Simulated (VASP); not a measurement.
VASP runs on Fe₂O₃ (space group R-3c) share one base input (PBE GGA + U (Dudarev), plane waves, VASP's PBE PAW potentials (set 64)) and change the settings named in each case.

File POSCAR:
```
Fe2O3
4.5634250
  0.5545001835   0.3201409029   1.0000000000
 -0.5545001835   0.3201409029   1.0000000000
  0.0000000000  -0.6402815867   1.0000000000
Fe O
4 6
Cart
 -0.0000000000   0.0000001873   2.5644600000
  0.0000000000   0.0000000318   0.4355400000
 -0.0000000000   0.0000001414   1.9355400000
 -0.0000000000   0.0000000778   1.0644600000
 -0.1693443560   0.3469687227   1.2500000000
  0.1693443560  -0.3469685036   1.7500000000
 -0.2158114714  -0.3201407386   1.2500000000
  0.2158114714   0.3201409577   1.7500000000
  0.3851558275  -0.0268277102   1.2500000000
 -0.3851558275   0.0268279294   1.7500000000
```

**KPOINTS**
```
Automatic mesh
0
Gamma
4 4 4
0 0 0
```

**INCAR**
```
# general
SYSTEM   = Fe2O3
PREC     = Accurate
ENCUT    = 400   # plane-wave cut-off (eV)
LREAL    = .FALSE.   # projection in real space or not
LASPH    = .TRUE.   # aspherical one-centre terms

# electronic loop
EDIFF    = 1E-6
NELM     = 100   # most electronic steps
ALGO     = Normal   # blocked Davidson
LMAXMIX  = 4   # l cut-off of mixed one-centre charges

# smearing
ISMEAR   = -1   # Fermi-Dirac
SIGMA    = 0.1   # width (eV)

# functional
GGA      = PE   # PBE

# spin
ISPIN    = 2

# DFT+U
LDAU     = .TRUE.
LDAUTYPE = 2   # Dudarev
LDAUL    = 2 -1
LDAUU    = 5.3 0
LDAUJ    = 0 0

# ions
ISIF     = 2

# output
LWAVE    = .FALSE.
LCHARG   = .FALSE.
LORBIT   = 11   # lm-projected
```

POTCAR, in this order: Fe O (PBE.64 set). Program: vasp_std. The INCAR's line for the spin-polarised start is left out here.

| change | E(σ→0) (eV/atom) | pressure (GPa) | largest force (eV/Å) | moment (μB) | −TS (eV) |
|---|---|---|---|---|---|
| base run | -6.6237 | 0.11 | 0.265 | 20.00 | -0.0002 |
| SIGMA = 0.025 | -6.6238 | 0.11 | 0.265 | 20.00 | 0.0000 |
| EDIFF = 1E-03 | -6.6237 | -0.05 | 0.263 | 20.00 | -0.0002 |
| ENCUT = 200 | -6.5409 | -223.86 | 0.213 | 19.99 | -0.0037 |
| ISYM = 0 | -6.6237 | 0.11 | 0.265 | 20.00 | -0.0002 |
| NBANDS = 42 (not converged) | -6.3156 | -0.75 | 0.612 | 16.00 | -0.1467 |
| LDAUU = 7.0 0 | -6.4861 | -3.45 | 0.381 | 20.00 | 0.0000 |
 Energies of different potentials or functionals have different zeros.  The run has a spin-polarised start. The moments are parallel in every row, whereas hematite's ground state is antiferromagnetic. Other spin orders were not tried in this run. The pressures include Pulay stress from the finite cutoff, which makes the value at 200 eV meaningless as a physical pressure. With NBANDS = 42 there are too few bands for the majority spin, which caps the moment at 16 μB.

Left out are runs that ran out of time, are held back, or changed the cell or the kind of run, fixed moments of cells without a moment, rows past the twelfth, gaps on odd meshes, pressures of charged cells and columns that move by less than the noise.

The structure comes from a computed database's Fe2O3 entry; how it stands against other phases isn't given here. The cell was not relaxed at this level, forces remain on its atoms, its lattice was scaled by up to 2.5 %.
